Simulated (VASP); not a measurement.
Output of a VASP run:

### OSZICAR
```
       N       E                     dE             d eps       ncg     rms          rms(c)
DAV:   1     0.201548683174E+04    0.20155E+04   -0.63004E+04  5056   0.203E+03
DAV:   2     0.216659738041E+03   -0.17988E+04   -0.17516E+04  5056   0.642E+02
DAV:   3    -0.137218038583E+03   -0.35388E+03   -0.34441E+03  7125   0.234E+02
DAV:   4    -0.174372626161E+03   -0.37155E+02   -0.36798E+02  7120   0.760E+01
DAV:   5    -0.177176249725E+03   -0.28036E+01   -0.27860E+01  8096   0.181E+01    0.475E+01
DAV:   6    -0.144910602245E+03    0.32266E+02   -0.26645E+02  6948   0.797E+01    0.172E+01
DAV:   7    -0.144438688472E+03    0.47191E+00   -0.41968E+01  7264   0.282E+01    0.115E+01
DAV:   8    -0.145934856434E+03   -0.14962E+01   -0.18086E+01  7418   0.348E+01    0.111E+01
DAV:   9    -0.143914408421E+03    0.20204E+01   -0.13079E+01  7572   0.151E+01    0.266E+00
DAV:  10    -0.143862954288E+03    0.51454E-01   -0.14969E+00  7363   0.794E+00    0.112E+00
DAV:  11    -0.143889440947E+03   -0.26487E-01   -0.33596E-01  7304   0.234E+00    0.827E-01
DAV:  12    -0.143878324550E+03    0.11116E-01   -0.74391E-02  7184   0.128E+00    0.431E-01
DAV:  13    -0.143880912987E+03   -0.25884E-02   -0.21977E-02  7136   0.512E-01    0.203E-01
DAV:  14    -0.143880331289E+03    0.58170E-03   -0.40461E-03  6872   0.294E-01    0.801E-02
DAV:  15    -0.143880279774E+03    0.51515E-04   -0.62523E-04  7256   0.998E-02    0.429E-02
DAV:  16    -0.143880279476E+03    0.29807E-06   -0.73206E-05  7496   0.410E-02    0.187E-02
DAV:  17    -0.143880277838E+03    0.16373E-05   -0.83337E-06  5920   0.124E-02    0.126E-02
DAV:  18    -0.143880278086E+03   -0.24745E-06   -0.90280E-06  5848   0.137E-02
   1 F= -.14388028E+03 E0= -.14388177E+03  d E =-.143880E+03
       N       E                     dE             d eps       ncg     rms          rms(c)
DAV:   1    -0.143877059795E+03    0.32180E-02   -0.19825E-01  6240   0.475E+00    0.196E-01
DAV:   2    -0.143880757704E+03   -0.36979E-02   -0.43011E-02  5862   0.979E-01    0.128E-01
DAV:   3    -0.143880788105E+03   -0.30401E-04   -0.32573E-03  7490   0.349E-01    0.102E-01
DAV:   4    -0.143880704702E+03    0.83403E-04   -0.16238E-03  7337   0.233E-01    0.677E-02
DAV:   5    -0.143880641084E+03    0.63618E-04   -0.45354E-04  7368   0.117E-01    0.154E-02
DAV:   6    -0.143880643636E+03   -0.25514E-05   -0.64178E-05  7305   0.384E-02    0.127E-02
DAV:   7    -0.143880643295E+03    0.34088E-06   -0.54882E-06  5792   0.149E-02
   2 F= -.14388064E+03 E0= -.14388214E+03  d E =-.365209E-03
```

**OUTCAR**
```
------------------------ aborting loop because EDIFF is reached ----------------------------------------
  FORCE on cell =-STRESS in cart. coord.  units (eV):
  Direction    XX          YY          ZZ          XY          YZ          ZX
  --------------------------------------------------------------------------------------
  Total       -0.1754459     -0.1754459     -0.2189965      0.0000000      0.0000000      0.0000000
  in kB       -1.5408799     -1.5408800     -1.9233698      0.0000000      0.0000000      0.0000000
  external PRESSURE =      -1.6683766 kB  Pullay stress =       0.0000000 kB
  volume of cell :      182.43
      direct lattice vectors                 reciprocal lattice vectors
     1.497490196 -2.593729197  0.000000000     0.333892002 -0.192772630  0.000000000
     1.497490196  2.593729197  0.000000000     0.333892002  0.192772630  0.000000000
     0.000000000  0.000000000 23.483694815    -0.000000000  0.000000000  0.042582737
  FREE ENERGIE OF THE ION-ELECTRON SYSTEM (eV)
  ---------------------------------------------------
  free  energy   TOTEN  =      -143.8806432947 eV

  energy  without entropy=     -143.8851430498  energy(sigma->0) =     -143.88214321

 reached required accuracy - stopping structural energy minimisation
```
(Selected blocks of OUTCAR.)

**POSCAR**
```
Ti4AlN3
1
    1.4970183721    -2.5929119744    -0.0000000000
    1.4970183721     2.5929119744     0.0000000000
    0.0000000000    -0.0000000000    23.4854888836
Ti Al N
8 2 6
Direct
  1.0000000000   0.0000000000   0.1540238697
  1.0000000000   0.0000000000   0.6540238697
  1.0000000000   0.0000000000   0.8459761303
  1.0000000000   0.0000000000   0.3459761303
  0.3333330000   0.6666670000   0.0537321215
  0.6666670000   0.3333330000   0.5537321215
  0.6666670000   0.3333330000   0.9462678785
  0.3333330000   0.6666670000   0.4462678785
  0.3333330000   0.6666670000   0.2500000000
  0.6666670000   0.3333330000   0.7500000000
  1.0000000000   0.0000000000   0.0000000000
  1.0000000000   0.0000000000   0.5000000000
  0.3333330000   0.6666670000   0.6055078463
  0.6666670000   0.3333330000   0.1055078463
  0.6666670000   0.3333330000   0.3944921537
  0.3333330000   0.6666670000   0.8944921537
```

### Question
Reconstruct the remaining input files.

### Answer
Several could match; the one computed here: the input of the run itself, PBE GGA, plane waves, VASP's PBE PAW potentials (set 64).

**KPOINTS**
```
kpoints
0
gamma
 11 11 2
0 0 0
```

### INCAR
```
# general
SYSTEM  = Ti4AlN3
PREC    = Accurate
ENCUT   = 520   # plane-wave cut-off (eV)
LREAL   = Auto
LASPH   = .TRUE.   # aspherical one-centre terms

# electronic loop
EDIFF   = 1E-6   # SCF stop (eV)
NELM    = 100   # most electronic steps
ALGO    = Normal   # blocked Davidson
LMAXMIX = 4

# smearing
ISMEAR  = 1
SIGMA   = 0.1

# functional
GGA     = PE

# ions
IBRION  = 2   # conjugate gradients
NSW     = 60   # most ionic steps
ISIF    = 3
EDIFFG  = -0.02   # ionic stop

# output
LWAVE   = .FALSE.
LCHARG  = .FALSE.
```

POTCAR, in this order: Ti_sv Al N (PBE.64 set). Program: vasp_std.

The compound is Ti4AlN3 in the sg194 structure. This run relaxes it. Symmetry was kept, so distortions that lower it aren't found. The start is the result of an earlier pass.
